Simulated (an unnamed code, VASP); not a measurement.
# Hf2NF2 in two plane-wave programs, part 3 of 3

One calculation is typed for both programs; each brings its own data sets. How far apart do they land? The cell is taken from a series of runs on this material, whose earlier steps may have relaxed, scaled, displaced or heated it; both programs get it as it stands.

VASP 6.6.1 and the unnamed code.

So far: Set-up; VASP: zone-centre phonons, PBEsol.

**3. The unnamed code: zone-centre phonons, PBEsol**

Level of this step: the unnamed code beside VASP: Kohn-Sham DFT, plane waves, PBEsol (unnamed code).

The unnamed code runs on its PAW soft_1 files.

The same cell, functional, mesh and smearing now go to the unnamed code, which takes its cutoff from its data sets.

input.yaml reads:

```yaml
crystal:
  lattice:
    - [3.220323954, 0.0, 0.0]
    - [-1.610161977, 2.7888823526, 0.0]
    - [0.0, 0.0, 33.2]
  atoms:
    - { symbol: "N", position: [0.0, 0.0, 0.3012048193] }
    - { symbol: Hf, position: [0.3333333333, 0.6666666667, 0.3355363763] }
    - { symbol: Hf, position: [0.6666666667, 0.3333333333, 0.2668732622] }
    - { symbol: F, position: [0.6666666667, 0.3333333333, 0.3755068133] }
    - { symbol: F, position: [0.3333333333, 0.6666666667, 0.2269028252] }
  periodic: [true, true, false]
kpoints:
  mp_grid: { grid: [12, 12, 1] }
hamiltonian:
  xc: pbesol
  pseudopotentials: { kind: paw, paw: { folder: soft_1 }, xc_functional: pbe }
scf:
  occupations: { method: methfessel_paxton, width: 0.2 }
output:
  eigenvalues: true
phonons:
  method: dfpt
```

On the command line:

```sh
$ dft run input.yaml --threads 4 --pin off --max-ram 16384MiB --backend cpu --events-out ev --progress --plain --runs-dir out
```

Numbers of over 12 decimals in the logs are rounded to 6 here.

The log of the run:

```text
Warning: crystal.symmetry: narrowed to the stabiliser of the run's FFT grids — unitary ops 12 → 6. A phonons.method: dfpt run fills in the rows of the dynamical matrix that it does not solve by its symmetry operations, which is exact only for operations that map its FFT grids onto themselves: filled in by any other, the frequencies could depend on the order in which like atoms are typed, or, by more than the grids' own error, on where the crystal sits among the grids' points. Excluded: 6 operations. The run can therefore solve more perturbations, solve them on more k-points, or both, and cost more. [rest of the remark cut]
Engine: dft, aarch64-unknown-linux-gnu
Pseudopotentials: kind: paw
Pseudopotential: N, paw, valence charge 5, recommended cutoff 420 eV (normal), soft_1/N.paw
Pseudopotential: Hf, paw, valence charge 26, recommended cutoff 420 eV (normal), soft_1/Hf.paw
Pseudopotential: F, paw, valence charge 7, recommended cutoff 420 eV (normal), soft_1/F.paw
Functional definition: PBEsol
  exchange = pbesol_x
  correlation = pbesol_c
Crystal: 5 atoms, lattice volume = 298.173 Å³
Basis set: ecut = 420 eV, 5955 PW (Γ), exchange–correlation on 48×48×450 points (8 copies of the dense FFT grid, shifted against one another)
Bands: 43, of which v1, the nominal top of the filled ones, is band 36 counted from 1 (35 counted from 0)
Symmetry: 12 space group operations
k-points: 43 of 144 (irreducible under 2 space group operations, time reversal used)
Non-local potential: N, projectors of the file, l = 0: 2, l = 1: 2, l = 2: 1
Non-local potential: Hf, projectors of the file, l = 0: 3, l = 1: 2, l = 2: 2, l = 3: 3
Non-local potential: F, projectors of the file, l = 0: 2, l = 1: 2, l = 2: 1
PAW form: soft (Blöchl's): semilocal exchange-correlation on the pseudo side does not see the compensation charge
PAW frozen core: N, regenerated for the run's functional, and the local potential with it (the file was generated under x = pbe(κ = 0.804, μ = 0.219515), c = pbe(β = 0.066725))
PAW frozen core: Hf, regenerated for the run's functional, and the local potential with it (the file was generated under x = pbe(κ = 0.804, μ = 0.219515), c = pbe(β = 0.066725))
PAW frozen core: F, regenerated for the run's functional, and the local potential with it (the file was generated under x = pbe(κ = 0.804, μ = 0.219515), c = pbe(β = 0.066725))
PAW one-centre angular grid: N, 110 points (default); XC on 64 Gauss nodes
PAW one-centre angular grid: Hf, 590 points (default); XC on 64 Gauss nodes
PAW one-centre angular grid: F, 110 points (default); XC on 64 Gauss nodes
Initial density: superposition of atomic densities (neutral atoms: chi_scale 0, normalization atom)
Initial wavefunctions: pseudopotential atomic-orbital guess
Functional: x = pbesol(κ = 0.804, μ = 0.123457), c = pbesol(β = 0.046)
SCF iter   1: F=—  HF=-33186.809480 eV  |F-HF|=—  |Δ(HF+E_count)|=         —  Δρ=5.18e-2  dr2=1.33e1  ethr=3.10e-3  ⟨swp⟩=11.7  Hψ=11237  notcnv=0
preconditioner: auto → LDOS  [metal: Δε(μ)=0.042 eV  Ē_g=18.002 eV  σ=0.200 eV  W_gap=0.18  n_scr=22 (ndim 8)  ℏωp=17.6 eV  f_vac=0.774  D(μ)=1.45/eV (n_scr^D=8)  β→1.0]
SCF iter   2: F=—  HF=-33184.876265 eV  |F-HF|=—  |Δ(HF+E_count)|=    1.93e0  S|Δr|=    0.00e0  Δρ=5.12e-2  dr2=6.32e0  ethr=3.10e-3  ⟨swp⟩=5.9  Hψ=5509  notcnv=0  defer=78
SCF iter   3: F=—  HF=-33183.342040 eV  |F-HF|=—  |Δ(HF+E_count)|=    1.53e0  S|Δr|=    0.00e0  Δρ=7.53e-3  dr2=2.59e-1  ethr=3.10e-3  ⟨swp⟩=5.1  Hψ=5515  notcnv=0  defer=61
SCF iter   4: F=—  HF=-33183.272908 eV  |F-HF|=—  |Δ(HF+E_count)|=   6.91e-2  S|Δr|=    0.00e0  Δρ=2.33e-3  dr2=1.82e-2  ethr=3.65e-4  ⟨swp⟩=3.2  Hψ=4604  notcnv=0  defer=64
SCF iter   5: F=—  HF=-33183.269455 eV  |F-HF|=—  |Δ(HF+E_count)|=   3.45e-3  S|Δr|=    0.00e0  Δρ=7.41e-4  dr2=7.64e-4  ethr=2.57e-5  ⟨swp⟩=3.5  Hψ=4751  notcnv=0  defer=64
SCF iter   6: F=—  HF=-33183.269054 eV  |F-HF|=—  |Δ(HF+E_count)|=   4.01e-4  S|Δr|=    0.00e0  Δρ=3.19e-4  dr2=2.26e-4  ethr=1.08e-6  ⟨swp⟩=3.9  Hψ=5122  notcnv=0  defer=64
SCF iter   7: F=—  HF=-33183.269125 eV  |F-HF|=—  |Δ(HF+E_count)|=   7.08e-5  S|Δr|=    0.00e0  Δρ=8.20e-5  dr2=1.98e-5  ethr=3.18e-7  ⟨swp⟩=3.2  Hψ=3998  notcnv=0  defer=64
SCF iter   8: F=—  HF=-33183.269146 eV  |F-HF|=—  |Δ(HF+E_count)|=   2.05e-5  S|Δr|=    0.00e0  Δρ=1.84e-5  dr2=7.98e-7  ethr=2.79e-8  ⟨swp⟩=3.6  Hψ=4581  notcnv=0  defer=64
SCF iter   9: F=—  HF=-33183.268983 eV  |F-HF|=—  |Δ(HF+E_count)|=   1.63e-4  S|Δr|=    0.00e0  Δρ=4.40e-6  dr2=3.45e-8  ethr=1.12e-9  ⟨swp⟩=4.1  Hψ=5420  notcnv=0  defer=64
SCF iter  10: F=—  HF=-33183.268983 eV  |F-HF|=—  |Δ(HF+E_count)|=   9.79e-8  S|Δr|=    0.00e0  Δρ=1.03e-6  dr2=2.45e-9  ethr=4.86e-11  ⟨swp⟩=4.2  Hψ=5140  notcnv=0  defer=64
SCF iter  11: F=—  HF=-33183.268983 eV  |F-HF|=—  |Δ(HF+E_count)|=   2.66e-8  S|Δr|=    0.00e0  Δρ=2.05e-7  dr2=1.10e-10  ethr=3.45e-12  ⟨swp⟩=4.2  Hψ=5247  notcnv=0  defer=64
SCF iter  12: F=—  HF=-33183.268983 eV  |F-HF|=—  |Δ(HF+E_count)|=   1.60e-9  S|Δr|=    0.00e0  Δρ=6.69e-8  dr2=1.30e-11  ethr=1.00e-12  ⟨swp⟩=13.5  Hψ=36010  notcnv=0
SCF iter  13: F=-33183.268983 eV  HF=-33183.268983 eV  |F-HF|=2.11e-10  |Δ(HF+E_count)|=  5.82e-11  S|Δr|=    0.00e0  Δρ=1.19e-8  dr2=2.28e-13  ethr=1.00e-12  ⟨swp⟩=11.5  Hψ=15156  notcnv=0
SCF 1 converged in 13 iterations: F = -33183.268983 eV  dr2 = 2.28e-13
  greatest PAW one-centre occupation: 0.998 electrons in one spin orbital (limit 2), on the Hf atom at site 2 (counted from 0), in its partial waves of l = 3
DFPT response loops at Γ: preconditioner auto → none (partly filled bands, converged f_vac=0.786); β = 0.50; Broyden in place of MSR1
SCF converged after 13 iterations
Stability not checked: this state was not tested for a lower state beside it, because cold or Methfessel-Paxton smearing, or corrected tetrahedra, fill the levels in a way that the test cannot read (fill_not_monotonic; see scf.lower_state_search)
Free energy (F): -33183.268983 eV
Harris-Foulkes:  -33183.268983 eV  (|F-HF|=2.11e-10)
Internal energy: -33183.264604 eV  (E = F + TS)
E sigma→0 (E₀):  -33183.267889 eV
Entropy (-TS):   -0.004379 eV (-0.876 meV/atom)
Fermi energy:    -3.133268 eV
--- Per-component energies (eV) ---
  E_band       = -1502.717834
  E_kinetic    = 1347.793067
  E_local      = -345950.269017  (includes V_loc(G=0)·N_el)
  E_nonlocal   = 343.790307
  E_hartree    = 171914.206235
  E_xc         = -741.601339
  E_vxc        = -782.835889  (∫ρ·V_xc dr)
  E_paw        = -15672.556428  (= ΣΔE_a)
  E_vpaw       = -289.611158  (= ΣTr[D̂ρ^β])
  E_aug_tail   = 0.002365  (compensation charges beyond the density's cutoff)
  E_ewald      = 155572.755110
  E_core_change = 2.615096  (= ΣΔE_core)
  E_smearing   = -0.004379  (= −TS)
  E_closure    = 0.000000  (closes the sum)
  Σ components = -33183.268983   (vs F -33183.268983, Δ=0.00e0)
--- Band table (eV; the first three rows and the last of 43) ---
  k-point 0: bands = [... 32 lower, -9.0308, -9.0308, -3.7211, -3.7211, -3.1240, -2.7355, -2.2634, -0.8513 (-0.8513°), ... 3 higher]
  k-point 1: bands = [... 32 lower, -9.2120, -9.0657, -4.0652, -3.5570, -2.9022, -2.7023, -1.9255, -1.2888 (-1.2888°), ... 3 higher]
  k-point 2: bands = [... 32 lower, -9.4265, -9.1343, -4.6972, -3.0861, -2.8663, -2.1686, -1.6589, -1.0470 (-1.0470°), ... 3 higher]
  k-point 42: bands = [... 32 lower, -9.6906, -9.2691, -4.4064, -3.9767, -1.1299, -0.8056, -0.4568, 0.4754, ... 3 higher]
  ° read free of the cell's end (the report's vacuum.weakly_bound_levels)
--- Phonons (Γ-DFPT): 10 representative perturbations + reference, on 43 of 144 k-points (Σ response iterations 54) ---
  ASR residual: 1.509e-5 → 0.000e0 eV/Å²; symmetrization residual: 3.030e-6 eV/Å²
  The last average, over the group as it would stand without the narrowing to the FFT grids, took up to 1.867e-6 eV/Å² of the zone centre's force constants
  ASR residual per site (eV/Å²): 1.51e-5 5.40e-6 6.40e-6 1.18e-5 1.00e-5
  Γ frequencies (cm⁻¹): 0.00 0.00 0.00 127.83 127.83 183.52 233.12 233.12 239.16 239.16 390.04 405.84 499.39 652.39 652.39
  non-analytic LO–TO correction: not included (Born effective charges unavailable; polar crystals: no LO–TO splitting at Γ)
```

Wall time 4.4 min (4 threads of Arm Neoverse V1, shared host); peak memory 2 GiB.

Reading the cycles: dr2 is the Hartree energy of the density residual (eV), the measure of convergence; HF is the Harris–Foulkes estimate of the energy, which meets the free energy F at convergence.

**4. Side by side**

Known differences besides the potentials themselves: the unnamed code cuts the interaction across the vacuum, VASP repeats the sheet without a dipole correction; the data sets hold 71 valence electrons in the unnamed code (on its PAW soft_1 files) and 39 in VASP; the cutoff is 420 eV in the unnamed code and 600 eV in VASP; the unnamed code makes its cores anew for this functional, VASP keeps those of its PBE data sets. Total energies have different zeros and are not compared.

Compared:

| quantity | unnamed code | VASP | difference |
| --- | --- | --- | --- |
| optical mode 1 to 2 (cm⁻¹) | 127.8 | 127.2 | +0.50 % |
| optical mode 3 (cm⁻¹) | 183.5 | 182.9 | +0.34 % |
| optical mode 4 to 5 (cm⁻¹) | 233.1 | 228.2 | +2.16 % |
| optical mode 6 to 7 (cm⁻¹) | 239.2 | 234.2 | +2.12 % |
| optical mode 8 (cm⁻¹) | 390.0 | 386.2 | +0.99 % |
| optical mode 9 (cm⁻¹) | 405.8 | 401.4 | +1.12 % |
| optical mode 10 (cm⁻¹) | 499.4 | 500.2 | -0.17 % |
| optical mode 11 to 12 (cm⁻¹) | 652.4 | 652.5 | -0.01 % |

Modes are paired by rising frequency, not by their patterns, so a pair may set unlike modes beside each other; they are those without the splitting of longitudinal modes. Where the cell holds vacuum, a pressure given here is an average over it and none of the material.

**5. Results**

| Quantity | Value |
| --- | --- |
| r.m.s. difference of the optical zone-centre modes, each program's sorted by frequency (zone-centre phonons, PBEsol) | 3.3 cm⁻¹ |
| difference in optical mode 4 to 5 (zone-centre phonons, PBEsol) | +2.2 % |

**Reading.** The r.m.s. difference of the optical zone-centre modes, each program's sorted by frequency is 3.3 cm⁻¹ (zone-centre phonons, PBEsol). The data sets hold unlike numbers of valence electrons (71 in the unnamed code and 39 in VASP), so part of the differences may come from the potentials. Among the rows given in per cent, the largest difference of the zone-centre phonons, PBEsol pair is in optical mode 4 to 5, +2.2 %. Such differences can come from data sets, numerical settings and the points named under the comparisons, not from the functional's error against experiment.

[Lines on the potential files, build, host, timing and source positions are cut from VASP's logs without a mark.]

[Logs are printed without paths, hosts, clocks, repeated set-up lines and the standing remarks that a program may print on its own settings, such as how far it seeks lower states.]

[Hosts, paths, dates, database ids (printed as entryN), source tags and the programs' standing remarks are cut or masked in the printed files.]

[VASP runs that did not converge can be left out without a line of their own.]
